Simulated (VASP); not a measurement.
# SrNiAg (P-6m2) in VASP: single point with PBEsol

Aim: the single point of SrNiAg with PBEsol.

All numbers are computed with VASP 6.6.1; they aren't measurements. Logs are shortened: lines on timing, memory, paths and dates and some standing lists are left out, and cuts for length are marked.

## 1. The crystal as given

Symmetry: P-6m2, No. 187, hexagonal system. The conventional cell has a = 4.524 Å, b = 4.524 Å, c = 4.750 Å, α = 90.00°, β = 90.00°, γ = 120.00°. Around Sr (site symmetry -6m2) lie 6 Ag at 3.53 Å and 6 Ni at 3.53 Å. Ag (site symmetry -6m2) is surrounded by 3 Ni at 2.61 Å. Around Ni (site symmetry -6m2) lie 3 Ag at 2.61 Å.

The cell was built by a generator and needn't be a form met in nature.

## 2. Single point, PBEsol

File INCAR:

```
PREC = Accurate
ENCUT = 520
EDIFF = 1E-6
ISMEAR = 0
SIGMA = 0.1
LREAL = F
LASPH = T
NELM = 60
ALGO = Normal
ISIF = 2
LWAVE = F
LCHARG = T
GGA = PS
LELF = T
LVHAR = T
NBANDS = 22
```

File KPOINTS:

```
Automatic mesh
0
Gamma
  6 6 4
```

File POSCAR:

```
SrNiAg
1.0
    4.5240300000      0.0000000000      0.0000000000
   -2.2620200000      3.9179300000      0.0000000000
    0.0000000000      0.0000000000      4.7502300000
Sr Ag Ni
1 1 1
Direct
    0.0000000000      0.0000000000      0.0000000000
    0.3333333300      0.6666666700      0.5000000000
    0.6666666700      0.3333333300      0.5000000000
```

Potentials or basis: VASP PAW PBE potentials, release 64 (Sr_sv, Ag, Ni).

Launch:

```console
> cat potpaw_PBE.64/Sr_sv/POTCAR potpaw_PBE.64/Ag/POTCAR potpaw_PBE.64/Ni/POTCAR > POTCAR
> mpirun -np 1 vasp_std > vasp.out
```

OUTCAR:

```text
PREC = Accurate
   ENCUT = 520
   EDIFF = 1E-6
   ISMEAR = 0
   LREAL = F
   LASPH = T
   NELM = 60
   ISIF = 2
   GGA = PS

 ion  position               nearest neighbor table
   1  0.000  0.000  0.000-   3 3.53   3 3.53   2 3.53   2 3.53   2 3.53   3 3.53   2 3.53   3 3.53
                             3 3.53   3 3.53   2 3.53   2 3.53
   2  0.333  0.667  0.500-   3 2.61   3 2.61   3 2.61   1 3.53   1 3.53   1 3.53   1 3.53   1 3.53
                             1 3.53
   3  0.667  0.333  0.500-   2 2.61   2 2.61   2 2.61   1 3.53   1 3.53   1 3.53   1 3.53   1 3.53
                             1 3.53

  LATTYP: Found a hexagonal cell.
 ALAT       =     4.5240300000
 C/A-ratio  =     1.0499996684

  Lattice vectors:

 A1 = (   4.5240300000,   0.0000000000,   0.0000000000)
 A2 = (  -2.2620200000,   3.9179300000,   0.0000000000)
 A3 = (   0.0000000000,   0.0000000000,   4.7502300000)

Analysis of symmetry for initial positions (statically):
=====================================================================
 Subroutine PRICEL returns:
 Original cell was already a primitive cell.

 Routine SETGRP: Setting up the symmetry group for a
 hexagonal supercell.

 Subroutine GETGRP returns: Found 12 space group operations
 (whereof 12 operations were pure point group operations)
 out of a pool of 24 trial point group operations.

The static configuration has the point symmetry D_3h.

Analysis of symmetry for dynamics (positions and initial velocities):
=====================================================================
 Subroutine PRICEL returns:
 Original cell was already a primitive cell.

 Routine SETGRP: Setting up the symmetry group for a
 hexagonal supercell.

 Subroutine GETGRP returns: Found 12 space group operations
 (whereof 12 operations were pure point group operations)
 out of a pool of 24 trial point group operations.

The dynamic configuration has the point symmetry D_3h.

 Subroutine INISYM returns: Found 12 space group operations
 (whereof 12 operations are pure point group operations),
 and found     1 'primitive' translations

----------------------------------------------------------------------------------------

                                     Primitive cell

  volume of cell :      84.1970

  direct lattice vectors                    reciprocal lattice vectors
     4.524030000  0.000000000  0.000000000     0.221041859  0.127618693  0.000000000
    -2.262020000  3.917930000  0.000000000     0.000000000  0.255236821  0.000000000
     0.000000000  0.000000000  4.750230000     0.000000000  0.000000000  0.210516122

  length of vectors
     4.524030000  4.524036910  4.750230000     0.255237211  0.255236821  0.210516122

  position of ions in fractional coordinates (direct lattice)
     0.000000000  0.000000000  0.000000000
     0.333333330  0.666666670  0.500000000
     0.666666670  0.333333330  0.500000000

  ion indices of the primitive-cell ions
   primitive index   ion index
                 1           1
                 2           2
                 3           3

----------------------------------------------------------------------------------------

 KPOINTS: Automatic mesh

Automatic generation of k-mesh.
 Grid dimensions read from file:
 generate k-points for:    6    6    4

 Generating k-lattice:

  Cartesian coordinates                     Fractional coordinates (reciprocal lattice)
     0.036840310  0.021269782  0.000000000     0.166666667  0.000000000  0.000000000
     0.000000000  0.042539470  0.000000000     0.000000000  0.166666667  0.000000000
     0.000000000  0.000000000  0.052629031     0.000000000  0.000000000  0.250000000

  Length of vectors
     0.042539535  0.042539470  0.052629031

  Shift w.r.t. Gamma in fractional coordinates (k-lattice)
     0.000000000  0.000000000  0.000000000

 Subroutine IBZKPT returns following result:
 ===========================================

 Found     21 irreducible k-points:

 Following reciprocal coordinates:
            Coordinates               Weight
  0.000000  0.000000  0.000000      1.000000
  0.166667  0.000000  0.000000      6.000000
  0.333333  0.000000  0.000000      6.000000
  0.500000  0.000000  0.000000      3.000000
  0.166667  0.166667  0.000000      6.000000
  0.333333  0.166667  0.000000     12.000000
[... 13 lines left out ...]
  0.333333  0.166667  0.500000     12.000000
  0.333333  0.333333  0.500000      2.000000
   k-points           NKPTS =     21   k-points in BZ     NKDIM =     21   number of bands    NBANDS=     22
   number of dos      NEDOS =    301   number of ions     NIONS =      3
   total plane-waves  NPLWV =  46656
   dimension x,y,z NGX =    36 NGY =   36 NGZ =   36
   dimension x,y,z NGXF=    72 NGYF=   72 NGZF=   72
   ions per type =               1   1   1
   NGX,Y,Z   is equivalent  to a cutoff of  13.23, 13.23, 12.60 a.u.
   NGXF,Y,Z  is equivalent  to a cutoff of  26.46, 26.46, 25.20 a.u.
 SYSTEM =  unknown system
   PREC   = accura    normal or accurate (medium, high low for compatibility)
   ISTART =      0    job   : 0-new  1-cont  2-samecut
   ICHARG =      2    charge: 1-file 2-atom 10-const
   ISPIN  =      1    spin polarized calculation?
   LNONCOLLINEAR =      F non collinear calculations
   LSORBIT =      F    spin-orbit coupling
   LASPH  =      T    aspherical Exc in radial PAW
   ENCUT  =  520.0 eV  38.22 Ry    6.18 a.u.   8.41  8.41  8.83*2*pi/ulx,y,z
   NELM   =     60;   NELMIN=  2; NELMDL= -5     # of ELM steps
   EDIFF  = 0.1E-05   stopping-criterion for ELM
   LREAL  =      F    real-space projection
   EDIFFG = 0.1E-04   stopping-criterion for IOM
   NSW    =      0    number of steps for IOM
   IBRION =     -1    ionic relax: 0-MD 1-quasi-New 2-CG
   NFREE  =      0    steps in history (QN), initial steepest desc. (CG)
   ISIF   =      2    stress and relaxation
   ISYM   =      2    0-nonsym 1-usesym 2-fastsym
   POTIM  = 0.5000    time-step for ionic-motion
   TEBEG  =    0.0;   TEEND  =   0.0 temperature during run
   PSTRESS=    0.0 pullay stress
   NELECT =      31.0000    total number of electrons
   NUPDOWN=      -1.0000    fix difference up-down
   EMIN   =  10.00;   EMAX   =-10.00  energy-range for DOS
   EFERMI =   0.00;   METHOD = LEGACY
   ISMEAR =     0;   SIGMA  =   0.10  broadening in eV -4-tet -1-fermi 0-gaus
   EFERMI_NEDOS =   21; number of points for ismear=-14 and -15
   IALGO  =     38    algorithm
   IMIX   =      4    mixing-type and parameters
     AMIX     =   0.40;   BMIX     =  1.00
     AMIX_MAG =   1.60;   BMIX_MAG =  1.00
  volume/ion in A,a.u.               =      28.07       189.40
  Fermi-wavevector in a.u.,A,eV,Ry     =   1.173356  2.217321 18.732016  1.376764
  Thomas-Fermi vector in A             =   2.309770
   LORBIT       =      0    0 simple, 1 ext, 2 COOP (PROOUT), +10 PAW based schemes
   GGA     = PS    functional components
   LHFCALC =     F    Hartree Fock is set to
   AEXX    =    0.0000 exact exchange contribution
   IVDW    =     0    specifies the selected vdW correction
   LEPSILON=     F    determine dielectric tensor
   LRPA    =     F    only Hartree local field effects (RPA)
 non-spin polarized calculation
 Gauss-broadening in eV      SIGMA  =   0.10
  energy-cutoff  :      520.00
  volume of cell :       84.20
 maximum number of plane-waves:      2298
 NGX is ok and might be reduce to    36
   NGX = 17   NGY = 17   NGZ = 17

 number of electron      30.9999991 magnetization

 Free energy of the ion-electron system (eV)
  ---------------------------------------------------
  ext. energy  EPLUGINS =         0.00000000
  ---------------------------------------------------
  free energy    TOTEN  =       -10.77912789 eV

  energy without entropy =      -10.76104704  energy(sigma->0) =      -10.77008746

 E-fermi :   3.0825     XC(G=0):  -9.3112

 val. band max:        3.0242906122   @ k =   0.3333   0.1667   0.2500
 cond. band min:       3.0993254624   @ k =   0.3333   0.1667   0.5000
 fundamental gap:      0.0750348502
 Fermi energy:         3.0825174134

 k-point     1 :       0.0000    0.0000    0.0000
  band No.  band energies     occupation
      1     -32.5099      2.00000
      2     -14.4923      2.00000
      3     -14.4923      2.00000
      4     -14.4439      2.00000
      5      -2.1313      2.00000
      6      -1.2180      2.00000
[... 14 lines left out ...]
     21       7.9246      0.00000
     22       9.0083      0.00000

 k-point     2 :       0.1667    0.0000    0.0000
  band No.  band energies     occupation
      1     -32.5088      2.00000
      2     -14.5157      2.00000
      3     -14.4976      2.00000
      4     -14.4413      2.00000
      5      -1.8516      2.00000
      6      -1.2613      2.00000
[... 14 lines left out ...]
     21       8.3287      0.00000
     22       8.5025      0.00000

 k-point     3 :       0.3333    0.0000    0.0000
  band No.  band energies     occupation
      1     -32.5066      2.00000
      2     -14.5619      2.00000
      3     -14.5082      2.00000
      4     -14.4362      2.00000
      5      -1.5189      2.00000
      6      -1.2068      2.00000
[... 14 lines left out ...]
     21       7.8532      0.00000
     22       8.3618      0.00000

 k-point     4 :       0.5000    0.0000    0.0000
  band No.  band energies     occupation
      1     -32.5055      2.00000
      2     -14.5846      2.00000
      3     -14.5136      2.00000
      4     -14.4336      2.00000
      5      -1.5405      2.00000
      6      -1.1473      2.00000
[... 14 lines left out ...]
     21       8.3251      0.00000
     22       8.4330      0.00000

 k-point     5 :       0.1667    0.1667    0.0000
  band No.  band energies     occupation
      1     -32.5072      2.00000
      2     -14.5460      2.00000
      3     -14.5101      2.00000
      4     -14.4375      2.00000
      5      -1.5031      2.00000
      6      -1.3180      2.00000
[... 342 lines left out ...]
 k-point    19 :       0.1667    0.1667    0.5000
  band No.  band energies     occupation
      1     -32.5061      2.00000
      2     -14.5404      2.00000
      3     -14.5074      2.00000
      4     -14.4782      2.00000
      5      -1.4569      2.00000
      6      -1.2541      2.00000
[... 14 lines left out ...]
     21       8.0537      0.00000
     22       8.7673      0.00000

 k-point    20 :       0.3333    0.1667    0.5000
  band No.  band energies     occupation
      1     -32.5045      2.00000
      2     -14.5660      2.00000
      3     -14.5227      2.00000
      4     -14.4710      2.00000
      5      -1.4406      2.00000
      6      -1.2242      2.00000
[... 14 lines left out ...]
     21       8.3629      0.00000
     22       8.6021      0.00000

 k-point    21 :       0.3333    0.3333    0.5000
  band No.  band energies     occupation
      1     -32.5040      2.00000
      2     -14.5517      2.00000
      3     -14.5509      2.00000
      4     -14.4687      2.00000
      5      -1.3326      2.00000
      6      -1.3283      2.00000
[... 14 lines left out ...]
     21       8.3392      0.00000
     22       9.4707      0.00000

------------------------ aborting loop because EDIFF is reached ----------------------------------------

  FORCE on cell =-STRESS in cart. coord.  units (eV):
  Direction    XX          YY          ZZ          XY          YZ          ZX
  --------------------------------------------------------------------------------------
  -------------------------------------------------------------------------------------
  Total       -3.7061427     -3.7061524     -4.2097928      0.0000047      0.0000000      0.0000000
  in kB      -70.5238373    -70.5240206    -80.1077462      0.0000900      0.0000000      0.0000000
  external PRESSURE =     -73.7185347 kB  Pullay stress =       0.0000000 kB

 VOLUME and BASIS-vectors are now :
 -----------------------------------------------------------------------------
  energy-cutoff  :      520.00
  volume of cell :       84.20
      direct lattice vectors                 reciprocal lattice vectors
     4.524030000  0.000000000  0.000000000     0.221041859  0.127618693  0.000000000
    -2.262020000  3.917930000  0.000000000     0.000000000  0.255236821  0.000000000
     0.000000000  0.000000000  4.750230000     0.000000000  0.000000000  0.210516122

 POSITION                                       TOTAL-FORCE (eV/Angst)
 -----------------------------------------------------------------------------------
      0.00000      0.00000      0.00000        -0.000000     -0.000000      0.000000
     -0.00000      2.61195      2.37512        -0.000000      0.000000      0.000000
      2.26201      1.30598      2.37512         0.000000     -0.000000      0.000000
 -----------------------------------------------------------------------------------
    total drift:                               -0.000023     -0.000030      0.000000

  FREE ENERGIE OF THE ION-ELECTRON SYSTEM (eV)
  ---------------------------------------------------
  free  energy   TOTEN  =       -10.7791278891 eV

  energy  without entropy=      -10.7610470376  energy(sigma->0) =      -10.77008746
```

Wall time 18 s (1 thread of Intel Xeon 6975P-C (Granite Rapids), shared host); peak memory 0.23 GiB.

What came out:

* Free energy: -10.7791 eV
* Pressure: -7.4 GPa
* Band gap on the k mesh: none (metal or under the smearing width)

Caveat: the PAW data sets were made with another functional, which shifts forces and pressure a little. Spin polarisation is off, so any magnetic state and its effect on volume and gap are missing.
